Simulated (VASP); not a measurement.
# MnB (P4/mmm) in VASP: further runs, part 2 of 2

VASP 6.6.1. The steps go on from the part before.

**4. Single point, PBE, collinear spin, ferromagnetic start**

This run uses another cell than the first one, of 10.48 Å³/atom.

Contents of INCAR:

```
PREC     = Accurate       # precision mode
ENCUT    = 500            # plane-wave cutoff, eV
EDIFF    = 1E-6           # SCF threshold, eV
ISMEAR   = 0              # smearing method
SIGMA    = 0.1            # smearing width, eV
LREAL    = F              # projectors in reciprocal space
LASPH    = T              # aspherical terms in the spheres
NELM     = 200            # most SCF steps
ALGO     = Normal         # electronic algorithm
ISIF     = 2              # what is computed and relaxed
LWAVE    = F              # write WAVECAR
LCHARG   = T              # write CHGCAR
ISPIN    = 2              # spin polarisation
MAGMOM   = 4 0            # initial moments
LORBIT   = 11             # projections on sites
LMAXMIX  = 4              # l up to which the mixer works
GGA      = PE             # functional
LELF     = T              # ELF
LVHAR    = T            
NBANDS   = 19             # bands
GGA_COMPAT= F
```

Contents of KPOINTS:

```
Automatic mesh
0
Gamma
  6 6 8
```

Contents of POSCAR:

```
MnB
1.0
    2.8391430874      0.0000000000      0.0000000000
    0.0000000000      2.8391430874      0.0000000000
    0.0000000000      0.0000000000      2.5996378036
Mn B
1 1
Direct
    0.0000000000      0.0000000000      0.5000000000
    0.5000000000      0.5000000000      0.5000000000
```

Potentials or basis: VASP PAW PBE potentials, release 64 (Mn_pv, B).

The run is started by

```
> cat potpaw_PBE.64/Mn_pv/POTCAR potpaw_PBE.64/B/POTCAR > POTCAR
> mpirun -np 1 vasp_std > vasp.out
```

OUTCAR:

```text
PREC = Accurate
   ENCUT = 500
   EDIFF = 1E-6
   ISMEAR = 0
   LREAL = F
   LASPH = T
   NELM = 200
   ISIF = 2
   ISPIN = 2
   LORBIT = 11
   GGA = PE

 ion  position               nearest neighbor table
   1  0.000  0.000  0.500-   2 2.01   2 2.01   2 2.01   2 2.01
   2  0.500  0.500  0.500-   1 2.01   1 2.01   1 2.01   1 2.01

  LATTYP: Found a simple tetragonal cell.
 ALAT       =     2.8391430874
 C/A-ratio  =     0.9156417002

  Lattice vectors:

 A1 = (   2.8391430874,   0.0000000000,   0.0000000000)
 A2 = (   0.0000000000,   2.8391430874,   0.0000000000)
 A3 = (   0.0000000000,   0.0000000000,   2.5996378036)

Analysis of symmetry for initial positions (statically):
=====================================================================
 Subroutine PRICEL returns:
 Original cell was already a primitive cell.

 Routine SETGRP: Setting up the symmetry group for a
 simple tetragonal supercell.

 Subroutine GETGRP returns: Found 16 space group operations
 (whereof 16 operations were pure point group operations)
 out of a pool of 16 trial point group operations.

The static configuration has the point symmetry D_4h.

Analysis of symmetry for dynamics (positions and initial velocities):
=====================================================================
 Subroutine PRICEL returns:
 Original cell was already a primitive cell.

 Routine SETGRP: Setting up the symmetry group for a
 simple tetragonal supercell.

 Subroutine GETGRP returns: Found 16 space group operations
 (whereof 16 operations were pure point group operations)
 out of a pool of 16 trial point group operations.

The dynamic configuration has the point symmetry D_4h.

Analysis of structural, dynamic, and magnetic symmetry:
=====================================================================
[... 149 lines left out ...]
 number of electron      15.9999998 magnetization       1.6236872

 Free energy of the ion-electron system (eV)
  ---------------------------------------------------
  ext. energy  EPLUGINS =         0.00000000
  ---------------------------------------------------
  free energy    TOTEN  =       -14.67352015 eV

  energy without entropy =      -14.66699928  energy(sigma->0) =      -14.67025971

 E-fermi :   7.0981     XC(G=0): -12.2378

 val. band max:        7.0754423800   @ k =   0.1667   0.1667   0.5000
 cond. band min:       7.1072703043   @ k =   0.5000   0.1667   0.3750
 fundamental gap:      0.0318279243
 Fermi energy:         7.0981322468

 spin component 1

 k-point     1 :       0.0000    0.0000    0.0000
  band No.  band energies     occupation
      1     -41.6287      1.00000
      2     -41.6287      1.00000
      3     -41.6267      1.00000
      4      -3.7351      1.00000
      5       3.9828      1.00000
      6       4.1632      1.00000
[... 517 lines left out ...]
     18      28.4113      0.00000
     19      31.9072      0.00000

 [... further k-points ...]

 spin component 2

 k-point     1 :       0.0000    0.0000    0.0000
  band No.  band energies     occupation
      1     -40.0327      1.00000
      2     -40.0327      1.00000
      3     -39.3785      1.00000
      4      -3.7028      1.00000
      5       4.9273      1.00000
      6       5.0685      1.00000
[... 517 lines left out ...]
     18      28.3862      0.00000
     19      32.2398      0.00000

 [... further k-points ...]

------------------------ aborting loop because EDIFF is reached ----------------------------------------

  FORCE on cell =-STRESS in cart. coord.  units (eV):
  Direction    XX          YY          ZZ          XY          YZ          ZX
  --------------------------------------------------------------------------------------
  -------------------------------------------------------------------------------------
  Total        0.0146740      0.0146740     -0.0050615      0.0000000      0.0000000      0.0000000
  in kB        1.1219451      1.1219451     -0.3869889      0.0000000      0.0000000      0.0000000
  external PRESSURE =       0.6189671 kB  Pullay stress =       0.0000000 kB

 VOLUME and BASIS-vectors are now :
 -----------------------------------------------------------------------------
  energy-cutoff  :      500.00
  volume of cell :       20.95
      direct lattice vectors                 reciprocal lattice vectors
     2.839143087  0.000000000  0.000000000     0.352218951  0.000000000  0.000000000
     0.000000000  2.839143087  0.000000000     0.000000000  0.352218951  0.000000000
     0.000000000  0.000000000  2.599637804     0.000000000  0.000000000  0.384668971

 POSITION                                       TOTAL-FORCE (eV/Angst)
 -----------------------------------------------------------------------------------
      0.00000      0.00000      1.29982         0.000000      0.000000      0.000000
      1.41957      1.41957      1.29982         0.000000      0.000000      0.000000
 -----------------------------------------------------------------------------------
    total drift:                                0.000000      0.000000     -0.000000

  FREE ENERGIE OF THE ION-ELECTRON SYSTEM (eV)
  ---------------------------------------------------
  free  energy   TOTEN  =       -14.6735201498 eV

  energy  without entropy=      -14.6669992769  energy(sigma->0) =      -14.67025971

 total charge

# of ion       s       p       d       tot
------------------------------------------
    1        0.369   6.394   5.217  11.980
    2        0.796   1.017   0.000   1.813
--------------------------------------------------
tot          1.165   7.411   5.217  13.793

 magnetization (x)

# of ion       s       p       d       tot
------------------------------------------
    1        0.007   0.008   1.679   1.694
    2       -0.023  -0.080   0.000  -0.103
--------------------------------------------------
tot         -0.016  -0.072   1.679   1.591
```

OSZICAR:

```text
N       E                     dE             d eps       ncg     rms          rms(c)
DAV:   1     0.115364343822E+03    0.11536E+03   -0.90153E+03  3816   0.998E+02
DAV:   2    -0.129533133376E+02   -0.12832E+03   -0.11968E+03  3926   0.272E+02
DAV:   3    -0.172703528388E+02   -0.43170E+01   -0.42630E+01  4332   0.540E+01
DAV:   4    -0.172980433326E+02   -0.27690E-01   -0.27683E-01  4111   0.431E+00
DAV:   5    -0.172982918340E+02   -0.24850E-03   -0.24850E-03  4166   0.404E-01    0.242E+01
DAV:   6    -0.190328579090E+02   -0.17346E+01   -0.20823E+01  4076   0.626E+01    0.214E+01
DAV:   7    -0.147299616793E+02    0.43029E+01   -0.70411E+00  4032   0.387E+01    0.387E+00
DAV:   8    -0.146903915682E+02    0.39570E-01   -0.14578E-01  4078   0.348E+00    0.177E+00
DAV:   9    -0.146749989210E+02    0.15393E-01   -0.11395E-02  4108   0.113E+00    0.116E+00
DAV:  10    -0.146734415151E+02    0.15574E-02   -0.33616E-03  4018   0.562E-01    0.235E-01
DAV:  11    -0.146734995336E+02   -0.58018E-04   -0.36697E-04  4167   0.194E-01    0.681E-02
DAV:  12    -0.146735134547E+02   -0.13921E-04   -0.46478E-05  4213   0.690E-02    0.368E-02
DAV:  13    -0.146735200748E+02   -0.66201E-05   -0.83990E-06  4103   0.309E-02    0.110E-02
DAV:  14    -0.146735201498E+02   -0.75003E-07   -0.10390E-06  3566   0.916E-03
   1 F= -.14673520E+02 E0= -.14670260E+02  d E =-.652087E-02  mag=     1.6236
```

stdout:

```text
POSCAR found type information on POSCAR MnB
 POSCAR found :  2 types and       2 ions
 scaLAPACK will be used
 LDA part: xc-table for (Slater+PW92), standard interpolation
 POSCAR, INCAR and KPOINTS ok, starting setup
 FFT: planning ... GRIDC
 FFT: planning ... GRID_SOFT
 FFT: planning ... GRID
 WAVECAR not read
 entering main loop
```

Wall time 52 s (1 thread of Intel Xeon 8481C, shared host); peak memory 0.16 GiB.

Results:

- Free energy: -14.6735 eV
- Pressure: 0.1 GPa
- Net moment: 1.62 μB per cell
- Site moments: Mn +1.69; B -0.10 μB
- Valence electrons inside the program's atomic spheres: Mn 11.98; B 1.81

Caveat: the k points lie up to 0.37 Å⁻¹ apart; a cell with one magnetic atom can't hold antiferromagnetic order, which such compounds often take.
